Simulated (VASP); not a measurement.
These are PBE GGA, VASP's PBE PAW potentials (set 64) (plane waves; VASP) values and carry that method's errors.

VASP ran on this input.

POSCAR:
```
GaSb
1
    0.0000000000     3.1993038538     3.1993038538
    3.1993038538     0.0000000000     3.1993038538
    3.1993038538     3.1993038538     0.0000000000
Ga Sb
1 1
Direct
  0.0000000000   0.0000000000   0.0000000000
  0.2500000000   0.2500000000   0.2500000000
```

**INCAR**
```
SYSTEM = GaSb
PREC = Accurate
ENCUT = 480
EDIFF = 1E-7
NELM = 100
ALGO = Normal
LREAL = .FALSE.
LASPH = .TRUE.
ISMEAR = 1
SIGMA = 0.1
GGA = PE
LMAXMIX = 4
LWAVE = .FALSE.
LCHARG = .FALSE.
ISIF = 2
```

### KPOINTS
```
kpoints
0
gamma
  10 10 10
0 0 0
```

POTCAR, in this order: Ga_d Sb (PBE.64 set). Program: vasp_std.

What VASP printed:

### OSZICAR
```
       N       E                     dE             d eps       ncg     rms          rms(c)
DAV:   1     0.756548450376E+02    0.75655E+02   -0.84280E+03  1230   0.152E+03
DAV:   2    -0.172432253960E+01   -0.77379E+02   -0.75064E+02  1367   0.299E+02
DAV:   3    -0.724735888108E+01   -0.55230E+01   -0.55021E+01  1517   0.705E+01
DAV:   4    -0.734795432295E+01   -0.10060E+00   -0.10056E+00  1444   0.107E+01
DAV:   5    -0.735067519235E+01   -0.27209E-02   -0.27208E-02  1565   0.155E+00    0.269E+00
DAV:   6    -0.731875101730E+01    0.31924E-01   -0.71207E-02  1692   0.436E+00    0.159E+00
DAV:   7    -0.731215356031E+01    0.65975E-02   -0.31311E-02  1450   0.162E+00    0.339E-01
DAV:   8    -0.731311648997E+01   -0.96293E-03   -0.44812E-03  1464   0.867E-01    0.553E-02
DAV:   9    -0.731357273880E+01   -0.45625E-03   -0.59771E-04  1377   0.233E-01    0.290E-02
DAV:  10    -0.731367524826E+01   -0.10251E-03   -0.11759E-04  1387   0.659E-02    0.758E-03
DAV:  11    -0.731368658695E+01   -0.11339E-04   -0.20832E-05  1412   0.438E-02    0.305E-03
DAV:  12    -0.731368776145E+01   -0.11745E-05   -0.14342E-06  1322   0.934E-03    0.985E-04
DAV:  13    -0.731368781462E+01   -0.53173E-07   -0.38725E-08  1056   0.159E-03
   1 F= -.73136878E+01 E0= -.73137888E+01  d E =0.302993E-03
```

OUTCAR:
```
------------------------ aborting loop because EDIFF is reached ----------------------------------------
  FORCE on cell =-STRESS in cart. coord.  units (eV):
  Direction    XX          YY          ZZ          XY          YZ          ZX
  --------------------------------------------------------------------------------------
  Total       -1.2891804     -1.2891804     -1.2891804      0.0000000      0.0000000     -0.0000000
  in kB      -31.5375411    -31.5375411    -31.5375411      0.0000000      0.0000000     -0.0000000
  external PRESSURE =     -31.5375411 kB  Pullay stress =       0.0000000 kB
  volume of cell :       65.49
      direct lattice vectors                 reciprocal lattice vectors
     0.000000000  3.199303854  3.199303854    -0.156283999  0.156283999  0.156283999
     3.199303854  0.000000000  3.199303854     0.156283999 -0.156283999  0.156283999
     3.199303854  3.199303854  0.000000000     0.156283999  0.156283999 -0.156283999
  FREE ENERGIE OF THE ION-ELECTRON SYSTEM (eV)
  ---------------------------------------------------
  free  energy   TOTEN  =        -7.3136878146 eV

  energy  without entropy=       -7.3139908073  energy(sigma->0) =       -7.31378881
```
(Selected blocks of OUTCAR.)

**OUTCAR**
```
 val. band max:        3.4577905357   @ k =   0.1000   0.0000   0.0000

 cond. band min:       3.5929399612   @ k =   0.0000   0.0000   0.0000


 Fermi energy:         3.5793539855

 k-point     1 :       0.0000    0.0000    0.0000
  band No.  band energies     occupation
      1     -11.2308      2.00000
      2     -11.2308      2.00000
      3     -11.2308      2.00000
      4     -11.1986      2.00000
      5     -11.1986      2.00000
      6      -7.0285      2.00000
      7       2.7268      2.00000
      8       3.5929      0.77239
      9       3.5929      0.77239
     10       3.5929      0.77238
     11       6.3905      0.00000
     12       6.3905      0.00000
     13       6.3905      0.00000

 k-point     2 :       0.1000    0.0000    0.0000
  band No.  band energies     occupation
      1     -11.2323      2.00000
      2     -11.2301      2.00000
      3     -11.2301      2.00000
      4     -11.1987      2.00000
      5     -11.1987      2.00000
      6      -6.9421      2.00000
      7       1.7478      2.00000
      8       3.4578      2.07089
      9       3.4578      2.07089
     10       4.1130     -0.00000
     11       6.5845      0.00000
     12       6.5845      0.00000
     13       6.6402      0.00000

 k-point     3 :       0.2000    0.0000    0.0000
  band No.  band energies     occupation
      1     -11.2361      2.00000
      2     -11.2283      2.00000
      3     -11.2283      2.00000
      4     -11.1988      2.00000
      5     -11.1988      2.00000
      6      -6.6926      2.00000
      7       0.3882      2.00000
      8       3.1697      2.00000
      9       3.1697      2.00000
     10       4.1900     -0.00000
     11       6.9779      0.00000
     12       6.9780      0.00000
     13       7.5887      0.00000

 k-point     4 :       0.3000    0.0000    0.0000
  band No.  band energies     occupation
      1     -11.2409      2.00000
      2     -11.2263      2.00000
      3     -11.2263      2.00000
...
```

Unless said otherwise, spin-orbit coupling is left out, though it shifts the bands of the heavy elements here.

The compound is GaSb in the zinc blende structure. This cell was stretched on purpose by 3% along each axis, with the atoms kept on their ideal sites. PBE gives it no gap: three partly filled bands meet at Γ at 3.5929 eV, so the printed "val. band max" and "cond. band min" are not the edges of a real gap.
